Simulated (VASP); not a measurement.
Set up this calculation in VASP 6.6.1, as the native input.

| Quantity | Value |
| --- | --- |
| Task | relaxation of the atoms |
| Functional | LDA |
| Potentials or basis | VASP PAW LDA potentials, release 64 (Na_pv, Cu, Se) |
| Cutoff | 520 eV |
| k mesh | 7 × 7 × 5 |
| Occupations | gaussian, width 0.05 eV |
| Spin | no spin polarisation |
| Further INCAR settings | ALGO = Fast; EDIFF = 1e-06; IBRION = 2; EDIFFG = -0.01; NSW = 40 |

The structure of NaCuSe2 lies in POSCAR:

```
NaCuSe2
1.0
    4.5983756200      0.0000000000      0.0000000000
   -2.2991878100      3.9823101000      0.0000000000
    0.0000000000      0.0000000000      5.8185674700
Na Cu Se
1 1 2
Direct
    0.0000000000      0.0000000000      0.5000000000
    0.0000000000      0.0000000000      0.0000000000
    0.3333333300      0.6666666700      0.5000000000
    0.6666666700      0.3333333300      0.5000000000
```

The cell was built by a generator and needn't be a form met in nature.

One way to write it, as run:

INCAR

```
  ALGO = Fast
  EDIFF = 1E-6
  EDIFFG = -0.01
  ENCUT = 520
  GGA = CA
  IBRION = 2
  ISIF = 2
  ISMEAR = 0
  LASPH = T
  LCHARG = F
  LREAL = F
  LWAVE = F
  NELM = 60
  NSW = 40
  PREC = Accurate
  SIGMA = 0.05
```

KPOINTS

```
k-points
0
Gamma
  7 7 5
```

Potentials or basis: VASP PAW LDA potentials, release 64 (Na_pv, Cu, Se).

The run is started by

```sh
$ cat potpaw_LDA.64/Na_pv/POTCAR potpaw_LDA.64/Cu/POTCAR potpaw_LDA.64/Se/POTCAR > POTCAR
$ mpirun -np 1 vasp_std > vasp.out
```

Results of the run:

```yaml
Pressure_after_relaxing: 3.6 GPa
Band_gap_on_the_k_mesh: none (metal or under the smearing width)
```

Caveat: the relaxation stopped at its first step, so nothing moved; the run has no spin polarisation.

It took 75 s on 1 thread of Intel(R) Xeon(R) Platinum 8175M CPU @ 2.50GHz (Skylake/Cascade Lake), with other jobs on the host, peak memory 0.23 GiB.
